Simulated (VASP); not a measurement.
Computed with PBEsol GGA, VASP's PBE PAW potentials (set 64) (plane waves; VASP 6.6.1).

Input for VASP

**KPOINTS**
```
K-points
0
gamma
8 8 1
0 0 0
```

### POSCAR
```
Sb2Te3
1
    4.2689012663    -0.0000000000    -0.0000000000
   -2.1344506332     3.6969767214     0.0000000000
    0.0000000000    -0.0000000000    30.1758951897
Sb Te
6 9
Direct
  0.3333330000   0.6666670000   0.0645741693
  0.3333330000   0.6666670000   0.2687598307
  0.0000000000   0.0000000000   0.3979071693
  0.0000000000   0.0000000000   0.6020928307
  0.6666670000   0.3333330000   0.7312401693
  0.6666670000   0.3333330000   0.9354258307
  0.0000000000   0.0000000000   0.0000000000
  0.0000000000   0.0000000000   0.2124331551
  0.6666670000   0.3333330000   0.1208998449
  0.6666670000   0.3333330000   0.3333330000
  0.6666670000   0.3333330000   0.5457661551
  0.3333330000   0.6666670000   0.4542338449
  0.3333330000   0.6666670000   0.6666670000
  0.3333330000   0.6666670000   0.8791001551
  0.0000000000   0.0000000000   0.7875668449
```

### INCAR
```
SYSTEM = Sb2Te3
PREC = Accurate; ENCUT = 480; LREAL = Auto
LASPH = .True.
EDIFF = 1E-6; NELM = 100; ALGO = Normal
LMAXMIX = 4
ISMEAR = 1; SIGMA = 0.1
GGA = PS
IBRION = 2; NSW = 60; ISIF = 3
EDIFFG = -0.02
LWAVE = .False.; LCHARG = .False.
```

POTCAR, in this order: Sb Te (PBE.64 set). Program: vasp_std.

Without a dispersion term in the relaxation, distances and binding between the weakly bound layers, chains or molecules are unreliable, and so is what depends on them. Unless said otherwise, spin-orbit coupling is left out, though it shifts the bands of the heavy elements here.

Task: Estimate the energy per atom (σ→0), volume per atom, band gap (on the k-mesh).

Result: 
```
Quantity                          Result
------------------------  --------------
energy per atom (σ→0)     -4.064 eV/atom
band gap (on the k-mesh)         0.15 eV
volume per atom            31.38 Å³/atom
```

File OSZICAR:
```
...
DAV:   1    -0.609583739108E+02   -0.20986E-02   -0.10864E-01  1012   0.107E+00    0.272E-01
DAV:   2    -0.609577009281E+02    0.67298E-03   -0.72979E-03  1248   0.259E-01    0.164E-01
DAV:   3    -0.609574305977E+02    0.27033E-03   -0.66760E-04  1130   0.894E-02    0.113E-01
DAV:   4    -0.609572976517E+02    0.13295E-03   -0.18208E-04  1262   0.383E-02    0.782E-02
DAV:   5    -0.609572152412E+02    0.82410E-04   -0.13323E-04  1064   0.346E-02    0.410E-02
DAV:   6    -0.609572127180E+02    0.25233E-05   -0.20119E-05  1168   0.147E-02    0.448E-02
DAV:   7    -0.609572117517E+02    0.96628E-06   -0.28305E-06   718   0.636E-03
  12 F= -.60957212E+02 E0= -.60957620E+02  d E =-.937321E-03
```

The compound is Sb2Te3 in the tetradymite structure. This run relaxes it. Symmetry was kept, so distortions that lower it aren't found. The start is the result of an earlier pass.
